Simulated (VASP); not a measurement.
A periodic (110) film of ZnSe (zinc blende) under biaxial in-plane strain, normal axis and ions relaxed with PBEsol. Gaps from mBJ in VASP (PAW), over mesh and path in the film cell's folded zone. At 0 % in-plane strain the normal axis relaxed to 3.996 Å, against 3.987 Å in the cubic crystal, so that row keeps a small residual strain, and slopes taken from it and small departures from a line are rough.

| strain (%) | gap (eV) |
|---|---|
| -1 | 2.832 |
| +0 | 2.825 |
| +1 | 2.737 |

Task: Take the slope on the side of tension and predict the gap at +2 %.

Result: The slope is -0.088 eV per cent, which gives 2.825 + (-0.088)(+2) = 2.65 eV. The run gave 2.62 eV, -0.03 eV from the line.

The compound is ZnSe in the zinc blende structure.
